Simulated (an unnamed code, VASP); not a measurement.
# PdAu (Au-Pd stack, (100) layers) in two plane-wave programs

One calculation is typed for both programs; each brings its own data sets. How far apart do they land? The cell is taken from a series of runs on this material, whose earlier steps may have relaxed, scaled, displaced or heated it; both programs get it as it stands.

Calculated with the unnamed code; plane waves, with VASP 6.6.1 beside it; PBEsol.

**1. Set-up**

The cell holds 2 atoms: 1 Au and 1 Pd. Cell: a = 2.660 Å, b = 2.660 Å, c = 27.690 Å, α = 90.0°, β = 90.0°, γ = 90.0°. It derives from PdAu. Vacuum lies along c.

Structure file:

```cif
data_structure
_symmetry_space_group_name_H-M 'P 1'
_symmetry_Int_Tables_number 1
_cell_length_a 2.6595
_cell_length_b 2.6595
_cell_length_c 27.6900
_cell_angle_alpha 90.000
_cell_angle_beta 90.000
_cell_angle_gamma 90.000
_cell_volume 195.85
loop_
_atom_site_label
_atom_site_type_symbol
_atom_site_fract_x
_atom_site_fract_y
_atom_site_fract_z
_atom_site_occupancy
Au1 Au 0.00000 0.00000 0.19578 1
Pd2 Pd 0.50000 0.50000 0.27171 1
```

**2. The unnamed code: zone-centre phonons, PBEsol**

The unnamed code runs on its PAW soft_1 files.

Second derivatives magnify differences that forces hide, and they need a tight electronic threshold.

File input.yaml:

```yaml
crystal:
  lattice:
    - [2.6595075139, 0.0, 0.0]
    - [0.0, 2.6595075139, 0.0]
    - [0.0, 0.0, 27.6899999434]
  atoms:
    - { symbol: Au, position: [0.0, 0.0, 0.1957838169] }
    - { symbol: Pd, position: [0.5, 0.5, 0.2717134755] }
  periodic: [true, true, false]
kpoints:
  mp_grid: { grid: [20, 20, 1] }
hamiltonian:
  xc: pbesol
  pseudopotentials: { kind: paw, paw: { folder: soft_1 }, xc_functional: pbe }
scf:
  occupations: { method: fermi_dirac, width: 0.1 }
output:
  eigenvalues: true
phonons:
  method: dfpt
  qpoints: [[0, 0, 0], [0.0, 0.25, 0.0], [0.0, 0.5, 0.0]]
```

The run is started by

```bash
$ dft run input.yaml --threads 4 --pin off --max-ram 12288MiB --backend cpu --events-out ev --progress --plain --runs-dir out
```

Numbers of over 12 decimals in the logs are rounded to 6 here.

The program printed:

```text
Engine: dft, x86_64-unknown-linux-gnu
Pseudopotentials: kind: paw
Pseudopotential: Au, paw, valence charge 19, recommended cutoff 420 eV (normal), soft_1/Au.paw
Pseudopotential: Pd, paw, valence charge 18, recommended cutoff 420 eV (normal), soft_1/Pd.paw
Functional definition: PBEsol
  exchange = pbesol_x
  correlation = pbesol_c
Crystal: 2 atoms, lattice volume = 195.851 Å³
Basis set: ecut = 420 eV, 3841 PW (Γ), exchange–correlation on 36×36×384 points (8 copies of the dense FFT grid, shifted against one another)
Bands: 23, of which v1, the nominal top of the filled ones, is band 19 counted from 1 (18 counted from 0)
Symmetry: 8 space group operations
k-points: 66 of 400
Non-local potential: Au, projectors of the file, l = 0: 3, l = 1: 2, l = 2: 2, l = 3: 1
Non-local potential: Pd, projectors of the file, l = 0: 2, l = 1: 2, l = 2: 2, l = 3: 1
PAW form: soft (Blöchl's): semilocal exchange-correlation on the pseudo side does not see the compensation charge
PAW frozen core: Au, regenerated for the run's functional, and the local potential with it (the file was generated under x = pbe(κ = 0.804, μ = 0.219515), c = pbe(β = 0.066725))
PAW frozen core: Pd, regenerated for the run's functional, and the local potential with it (the file was generated under x = pbe(κ = 0.804, μ = 0.219515), c = pbe(β = 0.066725))
PAW one-centre angular grid: Au, 590 points (default); XC on 64 Gauss nodes
PAW one-centre angular grid: Pd, 590 points (default); XC on 64 Gauss nodes
Initial density: superposition of atomic densities (neutral atoms: chi_scale 0, normalization atom)
Initial wavefunctions: pseudopotential atomic-orbital guess
Functional: x = pbesol(κ = 0.804, μ = 0.123457), c = pbesol(β = 0.046)
SCF iter   1: F=—  HF=-19915.977698 eV  |F-HF|=—  |Δ(HF+E_count)|=         —  Δρ=6.07e-2  dr2=1.33e1  ethr=3.10e-3  ⟨swp⟩=12.9  Hψ=11822  notcnv=0
preconditioner: auto → LDOS  [metal: Δε(μ)=0.022 eV  Ē_g=7.588 eV  σ=0.100 eV  W_gap=0.05  n_scr=18 (ndim 8)  ℏωp=12.2 eV  f_vac=0.783  D(μ)=2.77/eV (n_scr^D=14)  β→1.0]
SCF iter   2: F=—  HF=-19915.358942 eV  |F-HF|=—  |Δ(HF+E_count)|=   6.19e-1  Δρ=4.81e-2  dr2=3.94e0  ethr=3.10e-3  ⟨swp⟩=4.2  Hψ=4985  notcnv=0  defer=3
SCF iter   3: F=—  HF=-19914.244815 eV  |F-HF|=—  |Δ(HF+E_count)|=    1.11e0  Δρ=5.67e-3  dr2=1.02e-1  ethr=3.10e-3  ⟨swp⟩=3.6  Hψ=4483  notcnv=0  defer=13
SCF iter   4: F=—  HF=-19914.242047 eV  |F-HF|=—  |Δ(HF+E_count)|=   2.77e-3  Δρ=2.10e-3  dr2=1.77e-2  ethr=2.76e-4  ⟨swp⟩=3.4  Hψ=3920  notcnv=0  defer=13
SCF iter   5: F=—  HF=-19914.241551 eV  |F-HF|=—  |Δ(HF+E_count)|=   4.96e-4  Δρ=7.03e-4  dr2=8.60e-4  ethr=4.80e-5  ⟨swp⟩=3.2  Hψ=3077  notcnv=0  defer=13
SCF iter   6: F=—  HF=-19914.242219 eV  |F-HF|=—  |Δ(HF+E_count)|=   6.68e-4  Δρ=2.16e-4  dr2=1.28e-4  ethr=2.33e-6  ⟨swp⟩=3.8  Hψ=3625  notcnv=0  defer=14
SCF iter   7: F=—  HF=-19914.242272 eV  |F-HF|=—  |Δ(HF+E_count)|=   5.22e-5  Δρ=5.79e-5  dr2=2.79e-5  ethr=3.46e-7  ⟨swp⟩=2.8  Hψ=2996  notcnv=0  defer=13
SCF iter   8: F=—  HF=-19914.242267 eV  |F-HF|=—  |Δ(HF+E_count)|=   4.51e-6  Δρ=2.73e-5  dr2=2.02e-6  ethr=7.55e-8  ⟨swp⟩=3.1  Hψ=2776  notcnv=0  defer=13
SCF iter   9: F=—  HF=-19914.242267 eV  |F-HF|=—  |Δ(HF+E_count)|=   1.49e-7  Δρ=6.30e-6  dr2=8.58e-8  ethr=5.46e-9  ⟨swp⟩=3.8  Hψ=3456  notcnv=0  defer=13
SCF iter  10: F=—  HF=-19914.242268 eV  |F-HF|=—  |Δ(HF+E_count)|=   2.31e-7  Δρ=1.69e-6  dr2=3.62e-9  ethr=2.32e-10  ⟨swp⟩=3.4  Hψ=3185  notcnv=0  defer=13
SCF iter  11: F=—  HF=-19914.242268 eV  |F-HF|=—  |Δ(HF+E_count)|=   2.94e-8  Δρ=4.79e-7  dr2=2.86e-10  ethr=9.79e-12  ⟨swp⟩=3.8  Hψ=3652  notcnv=0  defer=13
SCF iter  12: F=—  HF=-19914.242268 eV  |F-HF|=—  |Δ(HF+E_count)|=   1.71e-9  Δρ=1.23e-7  dr2=3.32e-11  ethr=1.00e-12  ⟨swp⟩=3.5  Hψ=3254  notcnv=0  defer=13
SCF iter  13: F=-19914.242268 eV  HF=-19914.242268 eV  |F-HF|=2.76e-10  |Δ(HF+E_count)|=  5.82e-10  Δρ=4.75e-8  dr2=6.24e-12  ethr=1.00e-12  ⟨swp⟩=18.7  Hψ=12621  notcnv=0
SCF 1 converged in 13 iterations: F = -19914.242268 eV  dr2 = 6.24e-12
  greatest PAW one-centre occupation: 1.000 electrons in one spin orbital (limit 2), on the Au atom at site 0 (counted from 0), in its partial waves of l = 0
NSCF: frozen V_eff on 66 k-points
NSCF: frozen V_eff on 121 k-points
DFPT response loops at q = (0, 0, 0) (fractional): preconditioner auto → none (partly filled bands, converged f_vac=0.780); β = 0.50; Broyden in place of MSR1
NSCF: frozen V_eff on 440 k-points
DFPT response loops at q = (0, 0.25, 0) (fractional): mixed as the last ones told, above
NSCF: frozen V_eff on 242 k-points
DFPT response loops at q = (0, 0.5, 0) (fractional): mixed as the last ones told, above
SCF converged after 13 iterations
Free energy (F): -19914.242268 eV
Harris-Foulkes:  -19914.242268 eV  (|F-HF|=2.76e-10)
Internal energy: -19914.186063 eV  (E = F + TS)
E sigma→0 (E₀):  -19914.214165 eV
Entropy (-TS):   -0.056205 eV (-28.102 meV/atom)
Fermi energy:    -5.417890 eV
--- Per-component energies (eV) ---
  E_band       = -1270.761654
  E_kinetic    = 1027.792508
  E_local      = -102219.437414  (includes V_loc(G=0)·N_el)
  E_nonlocal   = 475.394549
  E_hartree    = 50353.159722
  E_xc         = -350.234399
  E_vxc        = -433.650837  (∫ρ·V_xc dr)
  E_paw        = -13336.924047  (= ΣΔE_a)
  E_vpaw       = -827.181861  (= ΣTr[D̂ρ^β])
  E_aug_tail   = 0.001846  (compensation charges beyond the density's cutoff)
  E_ewald      = 44135.449120
  E_core_change = 0.612052  (= ΣΔE_core)
  E_smearing   = -0.056205  (= −TS)
  E_closure    = -0.000000  (closes the sum)
  Σ components = -19914.242268   (vs F -19914.242268, Δ=0.00e0)
--- Band table (eV; the first three rows and the last of 66) ---
  k-point 0: bands = [... 15 lower, -6.7064, -6.4770, -5.7507, -5.7507, -5.3373, -3.8661, -0.1927, 0.0793]
  k-point 1: bands = [... 15 lower, -6.7617, -6.3751, -5.8938, -5.7425, -5.3722, -3.6721, -0.1415, 0.1364]
  k-point 2: bands = [... 15 lower, -6.9138, -6.2125, -6.1198, -5.7270, -5.4691, -3.2089, 0.0115, 0.3071]
  k-point 65: bands = [... 15 lower, -5.9400, -5.3473, -4.3277, -0.1971, -0.1971, 3.2847, 4.0715, 4.0715]
--- Phonons (Γ-DFPT): 4 representative perturbations + reference (Σ response iterations 19) ---
  ASR residual: 7.739e-5 → 0.000e0 eV/Å²; symmetrization residual: 1.868e-5 eV/Å²
  ASR residual per site (eV/Å²): 4.06e-5 7.74e-5
  Γ frequencies (cm⁻¹): 0.00 0.00 0.00 77.55 77.55 146.05
  non-analytic LO–TO correction: not included (Born effective charges unavailable; polar crystals: no LO–TO splitting at Γ)
--- Phonons (arbitrary-q DFPT): 3 explicit q-points ---
  q = [0, 0, 0] (of the zone-centre solve; hermiticity 6.89e-6, symmetrization 1.64e-11): -0.00 -0.00 0.00 77.55 77.55 146.05
  q = [0, 0.25, 0] (6 solved perturbations on 220 of 400 k-point pairs; hermiticity 2.15e-6, symmetrization 8.12e-9): 10.30 34.56 68.35 103.65 145.59 156.04
  q = [0, 0.5, 0] (6 solved perturbations on 121 of 400 k-point pairs; hermiticity 1.64e-6, symmetrization 4.32e-9): 24.64 50.94 66.17 95.70 190.54 191.69
  sum rule: each row above includes the acoustic sum rule's correction from the zone centre's row sums; it moved no ω² by more than (0.44 cm⁻¹)²
```

Elapsed: 3 min, on 4 threads of AMD EPYC 9R14 (Zen 4), shared host; peak memory 2.2 GiB.

[end of part 1 of 2]

[Lines on the potential files, build, host, timing and source positions are cut from VASP's logs without a mark.]

[Logs are printed without paths, hosts, clocks, repeated set-up lines and the standing remarks that a program may print on its own settings, such as how far it seeks lower states.]

[Hosts, paths, dates, database ids (printed as entryN), source tags and the programs' standing remarks are cut or masked in the printed files.]

[VASP runs that did not converge can be left out without a line of their own.]
